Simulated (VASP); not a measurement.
All values below come from PW91 GGA, VASP's PBE PAW potentials (set 64) (plane waves; VASP).

VASP input:

### INCAR
```
# general
SYSTEM =ZnF2
PREC   =Accurate
ENCUT  =520
LREAL  =.False.
LASPH  =.True.

# electronic loop
EDIFF  =1E-7
NELM   =100
ALGO   =Normal
LMAXMIX=4

# smearing
ISMEAR =0
SIGMA  =0.05

# functional
GGA    =91

# ions
IBRION =2
NSW    =30
ISIF   =4
EDIFFG =-0.01

# output
LWAVE  =.False.
LCHARG =.False.
```

**POSCAR**
```
ZnF2
1
    4.8383695629     0.0000000000     0.0000000000
    0.0000000000     4.8383695629     0.0000000000
    0.0000000000     0.0000000000     3.2097795624
Zn F
2 4
Direct
  0.0000000000   1.0000000000   0.0000000000
  0.5000000000   0.5000000000   0.5000000000
  0.3041467770   0.3041467770   0.0000000000
  0.8041467770   0.1958532230   0.5000000000
  0.1958532230   0.8041467770   0.5000000000
  0.6958532230   0.6958532230   0.0000000000
```

**KPOINTS**
```
Automatic
0
gamma
 5 5 7
```

POTCAR, in this order: Zn F (PBE.64 set). Program: vasp_std.

Q: Estimate the energy per atom (σ→0).

A: 
```yaml
energy per atom (σ→0): -3.918 eV/atom
```

### OSZICAR
```
...
       N       E                     dE             d eps       ncg     rms          rms(c)
DAV:   1    -0.235085401367E+02   -0.40805E-03   -0.15266E-01  1488   0.299E+00    0.233E-01
DAV:   2    -0.235085276206E+02    0.12516E-04   -0.60532E-03  1768   0.683E-01    0.134E-01
DAV:   3    -0.235082210947E+02    0.30653E-03   -0.20469E-04  2172   0.205E-01    0.346E-02
DAV:   4    -0.235082109258E+02    0.10169E-04   -0.98360E-05  1802   0.857E-02    0.851E-03
DAV:   5    -0.235082116785E+02   -0.75263E-06   -0.11177E-05  1628   0.330E-02    0.301E-03
DAV:   6    -0.235082117079E+02   -0.29485E-07   -0.83959E-07  1706   0.118E-02
   4 F= -.23508212E+02 E0= -.23508212E+02  d E =-.184925E-02
```

The compound is ZnF2 in the rutile structure. This cell is one point of a volume scan, at 1.03 of the reference volume. Symmetry was kept, so distortions that lower it aren't found.
